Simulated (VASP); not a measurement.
OSZICAR of a VASP run on Te (trig):

File OSZICAR:
```
...
RMM:  44    -0.947619051620E+01   -0.37563E-07    0.40007E-05 18135   0.658E-04    0.532E-05
RMM:  45    -0.947619043003E+01    0.86172E-07    0.44029E-05 18142   0.658E-04    0.329E-05
RMM:  46    -0.947619051965E+01   -0.89619E-07    0.36420E-05 18147   0.657E-04    0.569E-05
RMM:  47    -0.947619043979E+01    0.79853E-07    0.40586E-05 18152   0.658E-04    0.367E-05
RMM:  48    -0.947619046359E+01   -0.23791E-07    0.40359E-05 18160   0.658E-04    0.614E-05
RMM:  49    -0.947619039730E+01    0.66284E-07    0.45082E-05 18152   0.658E-04    0.411E-05
RMM:  50    -0.947619047422E+01   -0.76915E-07    0.38776E-05 18169   0.657E-04    0.636E-05
RMM:  51    -0.947619041339E+01    0.60827E-07    0.41724E-05 18163   0.658E-04    0.407E-05
RMM:  52    -0.947619045492E+01   -0.41531E-07    0.38459E-05 18151   0.657E-04    0.655E-05
RMM:  53    -0.947619041362E+01    0.41301E-07    0.44567E-05 18147   0.658E-04    0.417E-05
RMM:  54    -0.947619047611E+01   -0.62490E-07    0.38394E-05 18151   0.657E-04    0.656E-05
RMM:  55    -0.947619042294E+01    0.53169E-07    0.43413E-05 18146   0.658E-04    0.405E-05
RMM:  56    -0.947619046170E+01   -0.38762E-07    0.39145E-05 18154   0.657E-04    0.600E-05
RMM:  57    -0.947619040858E+01    0.53123E-07    0.45258E-05 18151   0.658E-04    0.375E-05
RMM:  58    -0.947619049026E+01   -0.81679E-07    0.37958E-05 18148   0.658E-04    0.525E-05
RMM:  59    -0.947619044576E+01    0.44494E-07    0.44959E-05 18151   0.658E-04    0.242E-05
RMM:  60    -0.947619044002E+01    0.57420E-08    0.41996E-05 18149   0.657E-04    0.425E-05
RMM:  61    -0.947619038520E+01    0.54824E-07    0.45176E-05 18149   0.658E-04    0.222E-05
RMM:  62    -0.947619040570E+01   -0.20506E-07    0.37908E-05 18153   0.657E-04    0.515E-05
RMM:  63    -0.947619010226E+01    0.30344E-06    0.46242E-05 18150   0.658E-04    0.394E-05
RMM:  64    -0.947618996567E+01    0.13659E-06    0.44008E-05 18154   0.657E-04    0.634E-05
RMM:  65    -0.947618985886E+01    0.10681E-06    0.45642E-05 18156   0.657E-04    0.316E-05
RMM:  66    -0.947618986494E+01   -0.60787E-08    0.38723E-05 18152   0.656E-04    0.576E-05
RMM:  67    -0.947618981836E+01    0.46582E-07    0.46101E-05 18152   0.657E-04    0.299E-05
RMM:  68    -0.947618981269E+01    0.56755E-08    0.44102E-05 18159   0.657E-04    0.466E-05
RMM:  69    -0.947618978625E+01    0.26434E-07    0.45415E-05 18156   0.657E-04    0.209E-05
RMM:  70    -0.947618980879E+01   -0.22536E-07    0.39950E-05 18155   0.656E-04    0.502E-05
RMM:  71    -0.947618978826E+01    0.20529E-07    0.47121E-05 18151   0.657E-04    0.241E-05
RMM:  72    -0.947618980796E+01   -0.19706E-07    0.44747E-05 18158   0.657E-04    0.470E-05
RMM:  73    -0.947618976599E+01    0.41977E-07    0.46720E-05 18152   0.658E-04    0.204E-05
RMM:  74    -0.947618977855E+01   -0.12559E-07    0.41228E-05 18156   0.656E-04    0.494E-05
RMM:  75    -0.947618974634E+01    0.32210E-07    0.46197E-05 18153   0.657E-04    0.242E-05
RMM:  76    -0.947618978223E+01   -0.35893E-07    0.42289E-05 18159   0.657E-04    0.479E-05
RMM:  77    -0.947618975453E+01    0.27698E-07    0.44822E-05 18159   0.658E-04    0.234E-05
RMM:  78    -0.947618977131E+01   -0.16781E-07    0.41185E-05 18156   0.657E-04    0.498E-05
RMM:  79    -0.947618973565E+01    0.35660E-07    0.44144E-05 18153   0.657E-04    0.256E-05
RMM:  80    -0.947618976139E+01   -0.25739E-07    0.41917E-05 18159   0.657E-04    0.498E-05
RMM:  81    -0.947618973679E+01    0.24600E-07    0.46373E-05 18157   0.658E-04    0.257E-05
RMM:  82    -0.947618976531E+01   -0.28517E-07    0.43483E-05 18155   0.657E-04    0.513E-05
RMM:  83    -0.947618973125E+01    0.34059E-07    0.45320E-05 18158   0.657E-04    0.270E-05
RMM:  84    -0.947618973917E+01   -0.79188E-08    0.43321E-05 18158   0.657E-04    0.539E-05
RMM:  85    -0.947618971103E+01    0.28141E-07    0.49693E-05 18157   0.658E-04    0.294E-05
RMM:  86    -0.947618974857E+01   -0.37538E-07    0.44651E-05 18159   0.657E-04    0.531E-05
RMM:  87    -0.947618972104E+01    0.27524E-07    0.44824E-05 18156   0.657E-04    0.271E-05
RMM:  88    -0.947618974211E+01   -0.21072E-07    0.43756E-05 18159   0.657E-04    0.525E-05
RMM:  89    -0.947618971175E+01    0.30363E-07    0.50952E-05 18162   0.658E-04    0.301E-05
RMM:  90    -0.947618974755E+01   -0.35805E-07    0.46056E-05 18156   0.657E-04    0.516E-05
RMM:  91    -0.947618972091E+01    0.26648E-07    0.44265E-05 18162   0.657E-04    0.262E-05
RMM:  92    -0.947618974270E+01   -0.21791E-07    0.44592E-05 18159   0.657E-04    0.501E-05
RMM:  93    -0.947618970876E+01    0.33936E-07    0.49661E-05 18159   0.657E-04    0.295E-05
RMM:  94    -0.947618974869E+01   -0.39932E-07    0.44688E-05 18160   0.657E-04    0.531E-05
RMM:  95    -0.947618972507E+01    0.23624E-07    0.45117E-05 18160   0.657E-04    0.283E-05
RMM:  96    -0.947618975022E+01   -0.25149E-07    0.45911E-05 18164   0.657E-04    0.501E-05
RMM:  97    -0.947618971993E+01    0.30286E-07    0.46528E-05 18158   0.657E-04    0.299E-05
RMM:  98    -0.947618974931E+01   -0.29373E-07    0.43610E-05 18163   0.657E-04    0.575E-05
RMM:  99    -0.947618972024E+01    0.29070E-07    0.47833E-05 18159   0.658E-04    0.310E-05
RMM: 100    -0.947618973564E+01   -0.15408E-07    0.45506E-05 18162   0.657E-04    0.515E-05
 Linear response to external field, progress :
  Direction:   3
       N       E                     dE             d eps       ncg     rms          rms(c)
RMM:   1    -0.140973032795E+02   -0.14097E+02   -0.10993E+02  6739   0.798E+00
RMM:   2    -0.155968574979E+02   -0.14996E+01   -0.18683E-01  4981   0.185E+00    0.523E+00
RMM:   3    -0.153360923993E+02    0.26077E+00   -0.31380E-01  4981   0.303E+00    0.281E+00
RMM:   4    -0.157326113422E+02   -0.39652E+00   -0.31104E-01  4932   0.321E+00    0.476E-01
RMM:   5    -0.158420230495E+02   -0.10941E+00   -0.18833E-02  5020   0.798E-01    0.159E-01
RMM:   6    -0.158789257363E+02   -0.36903E-01   -0.17151E-03  5131   0.192E-01    0.800E-02
RMM:   7    -0.158888943521E+02   -0.99686E-02   -0.72416E-04  5085   0.789E-02    0.244E-02
RMM:   8    -0.158911085507E+02   -0.22142E-02   -0.25990E-04  5121   0.268E-02    0.147E-02
RMM:   9    -0.158915213221E+02   -0.41277E-03   -0.19708E-04  5411   0.873E-03    0.439E-03
RMM:  10    -0.158915030333E+02    0.18289E-04   -0.65150E-05  5533   0.260E-03    0.237E-03
RMM:  11    -0.158915114039E+02   -0.83706E-05   -0.26372E-05  5679   0.856E-04    0.540E-04
RMM:  12    -0.158915297457E+02   -0.18342E-04   -0.15241E-05  5485   0.482E-04    0.157E-04
RMM:  13    -0.158915270938E+02    0.26519E-05   -0.13379E-05  4946   0.217E-04    0.212E-04
RMM:  14    -0.158915279832E+02   -0.88943E-06   -0.11721E-05  2953   0.145E-04    0.493E-05
RMM:  15    -0.158915280934E+02   -0.11015E-06   -0.14101E-05  2368   0.140E-04    0.436E-05
RMM:  16    -0.158915282243E+02   -0.13094E-06   -0.17124E-05  2291   0.140E-04    0.229E-05
RMM:  17    -0.158915283578E+02   -0.13349E-06   -0.27229E-06  2310   0.142E-04    0.132E-05
RMM:  18    -0.158915283807E+02   -0.22933E-07   -0.79735E-06  2272   0.143E-04    0.183E-05
RMM:  19    -0.158915285138E+02   -0.13313E-06   -0.44303E-06  2304   0.144E-04    0.692E-06
 Linear response DOF=           2
 Linear response progress:
  Degree of freedom:   1/  2
       N       E                     dE             d eps       ncg     rms          rms(c)
RMM:   1    -0.481426390109E-01   -0.48143E-01    0.34942E-02 20485   0.119E+00
RMM:   2    -0.468046294266E-01    0.13380E-02   -0.24990E-03 13962   0.320E-01    0.812E-02
RMM:   3    -0.467033137233E-01    0.10132E-03   -0.10987E-04 14535   0.725E-02    0.518E-02
RMM:   4    -0.466379290811E-01    0.65385E-04   -0.28814E-05 14788   0.331E-02    0.160E-02
RMM:   5    -0.466444976391E-01   -0.65686E-05   -0.16299E-05 15344   0.106E-02    0.732E-03
RMM:   6    -0.466617932571E-01   -0.17296E-04   -0.60137E-06 14760   0.434E-03    0.803E-04
RMM:   7    -0.466595022440E-01    0.22910E-05    0.82847E-07 15414   0.113E-03    0.704E-04
RMM:   8    -0.466595097491E-01   -0.75051E-08   -0.27911E-07 15193   0.462E-04    0.152E-04
RMM:   9    -0.466594846080E-01    0.25141E-07   -0.18080E-07 18088   0.127E-04    0.130E-04
RMM:  10    -0.466596301382E-01   -0.14553E-06   -0.32166E-09 17915   0.677E-05    0.161E-05
RMM:  11    -0.466596202845E-01    0.98537E-08    0.27782E-09 21493   0.303E-05    0.128E-05
 Linear response progress:
  Degree of freedom:   2/  2
       N       E                     dE             d eps       ncg     rms          rms(c)
RMM:   1    -0.564413140394E-01   -0.56441E-01    0.44093E-02 21589   0.121E+00
RMM:   2    -0.536984900495E-01    0.27428E-02   -0.30072E-03 13929   0.344E-01    0.199E-01
RMM:   3    -0.535332232383E-01    0.16527E-03   -0.38294E-04 14336   0.998E-02    0.132E-01
RMM:   4    -0.535026865720E-01    0.30537E-04   -0.18570E-05 14949   0.283E-02    0.633E-02
RMM:   5    -0.534988792832E-01    0.38073E-05   -0.16831E-05 14744   0.193E-02    0.407E-03
RMM:   6    -0.534991155179E-01   -0.23623E-06   -0.12360E-05 15163   0.500E-03    0.267E-03
RMM:   7    -0.535006291365E-01   -0.15136E-05   -0.22679E-06 14796   0.224E-03    0.643E-04
RMM:   8    -0.535013381657E-01   -0.70903E-06   -0.21135E-06 16433   0.595E-04    0.385E-04
RMM:   9    -0.535018502499E-01   -0.51208E-06   -0.39036E-08 15193   0.317E-04    0.383E-05
RMM:  10    -0.535018647860E-01   -0.14536E-07   -0.85533E-08 20792   0.801E-05    0.315E-05
RMM:  11    -0.535018875606E-01   -0.22775E-07   -0.13365E-07 21346   0.538E-05    0.117E-05
RMM:  12    -0.535018936744E-01   -0.61138E-08   -0.80012E-08 22218   0.452E-05    0.232E-06
 Linear response finished
```

Q: Which electronic solver shows in the log?

A: It is RMM-DIIS, which VASP uses here for the linear response. These lines don't tell the ground state's solver, which ALGO sets (here Normal, blocked Davidson).

Q: Did all the linear-response loops shown converge?

A: No. The field loop just before direction 3 ran to the limit of 100 steps, with its energy still swinging by a few 1E-8 eV. Direction 3 and both displacements stopped well before the limit. The run had EDIFF = 1E-8, NELM = 100 (PBE GGA, plane waves, VASP's PBE PAW potentials (set 64)).

The compound is Te in the trig structure. It was relaxed first.
